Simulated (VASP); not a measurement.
These are PBEsol GGA, VASP's PBE PAW potentials (set 64) (plane waves; VASP 6.6.1) values and carry that method's errors.

VASP ran on this input.

File POSCAR:
```
BeCl2
1
   -2.6859690000     5.0327610000     2.6407330000
    2.6859690000    -5.0327610000     2.6407330000
    2.6859690000     5.0327610000    -2.6407330000
Be Cl
2 4
Direct
  0.2500000000   0.2500000000   0.0000000000
  0.7500000000   0.7500000000   0.0000000000
  0.6100600000   0.2949400000   0.9050000000
  0.3899400000   0.7050600000   0.0950000000
  0.8899400000   0.7949400000   0.6848800000
  0.1100600000   0.2050600000   0.3151200000
```

**INCAR**
```
PREC  =  Accurate
ISIF  =  2   # forces and stress, cell fixed
LREAL  =  F   # projection in real space or not
GGA  =  PS   # PBEsol
SYSTEM  =  BeCl2
ENCUT  =  300
LWAVE  =  F
SIGMA  =  0.01
ISMEAR  =  0   # Gaussian
LCHARG  =  F
LASPH  =  T   # aspherical one-centre terms
NELM  =  100
EDIFF  =  1E-6   # SCF stop (eV)
ALGO  =  Normal   # blocked Davidson
```

**KPOINTS**
```
K-points
0
gamma
 6 6 6
```

POTCAR, in this order: Be Cl (PBE.64 set). Program: vasp_std.

Output

File OSZICAR:
```
       N       E                     dE             d eps       ncg     rms          rms(c)
DAV:   1     0.166809918090E+03    0.16681E+03   -0.10229E+04  1840   0.872E+02
DAV:   2    -0.118439386950E+02   -0.17865E+03   -0.17237E+03  2684   0.209E+02
DAV:   3    -0.246035399957E+02   -0.12760E+02   -0.12728E+02  2208   0.673E+01
DAV:   4    -0.248137523795E+02   -0.21021E+00   -0.20989E+00  2252   0.102E+01
DAV:   5    -0.248191684205E+02   -0.54160E-02   -0.54139E-02  2156   0.157E+00    0.102E+01
DAV:   6    -0.244921393440E+02    0.32703E+00   -0.64424E-01  2184   0.443E+00    0.521E+00
DAV:   7    -0.244567324799E+02    0.35407E-01   -0.42013E-01  2164   0.350E+00    0.187E+00
DAV:   8    -0.244616837640E+02   -0.49513E-02   -0.27011E-02  2188   0.114E+00    0.706E-01
DAV:   9    -0.244619946956E+02   -0.31093E-03   -0.22147E-03  2200   0.292E-01    0.288E-01
DAV:  10    -0.244622884717E+02   -0.29378E-03   -0.98201E-04  2412   0.191E-01    0.350E-02
DAV:  11    -0.244623426776E+02   -0.54206E-04   -0.79501E-05  2212   0.526E-02    0.319E-02
DAV:  12    -0.244623648785E+02   -0.22201E-04   -0.13554E-05  2188   0.223E-02    0.113E-02
DAV:  13    -0.244623708428E+02   -0.59644E-05   -0.97404E-06  2184   0.187E-02    0.283E-03
DAV:  14    -0.244623710122E+02   -0.16934E-06   -0.35422E-07  1460   0.372E-03
   1 F= -.24462371E+02 E0= -.24462371E+02  d E =-.161635E-40
```

OUTCAR:
```
------------------------ aborting loop because EDIFF is reached ----------------------------------------
  FORCE on cell =-STRESS in cart. coord.  units (eV):
  Direction    XX          YY          ZZ          XY          YZ          ZX
  --------------------------------------------------------------------------------------
  Total       -1.0665451     -1.1194287     -1.9434117     -0.0000000      0.0000000      0.0000000
  in kB      -11.9673510    -12.5607406    -21.8063820     -0.0000000      0.0000000      0.0000000
  external PRESSURE =     -15.4448246 kB  Pullay stress =       0.0000000 kB
  volume of cell :      142.79
      direct lattice vectors                 reciprocal lattice vectors
    -2.685969000  5.032761000  2.640733000     0.000000000  0.099349045  0.189341368
     2.685969000 -5.032761000  2.640733000     0.186152558  0.000000000  0.189341368
     2.685969000  5.032761000 -2.640733000     0.186152558  0.099349045  0.000000000
 POSITION                                       TOTAL-FORCE (eV/Angst)
 -----------------------------------------------------------------------------------
      0.00000      0.00000      1.32037        -0.000000     -0.000000     -0.000000
      0.00000      0.00000      3.96110        -0.000000      0.000000     -0.000000
      1.58440      6.14057     -0.00000         0.213646     -0.218765     -0.000000
      1.10157     -1.10781      2.64073        -0.213646      0.218765      0.000000
      1.58440      3.92495      2.64073         0.213646      0.218765     -0.000000
      1.10157      1.10781      0.00000        -0.213646     -0.218765      0.000000
 -----------------------------------------------------------------------------------
    total drift:                               -0.000000      0.000000     -0.000000
  FREE ENERGIE OF THE ION-ELECTRON SYSTEM (eV)
  ---------------------------------------------------
  free  energy   TOTEN  =       -24.4623710122 eV

  energy  without entropy=      -24.4623710122  energy(sigma->0) =      -24.46237101
```
(Selected blocks of OUTCAR.)

At this cut-off the stress carries a Pulay error, which pulls relaxed volumes low.

The structure comes from a computed database's BeCl2 entry (Ibam), a phase known from measurement. The cell was not relaxed at this level. The run is one of a series of settings (GGA = PS, POTCAR Be Cl (PBE.64 set) against the base run), some of them coarse on purpose.
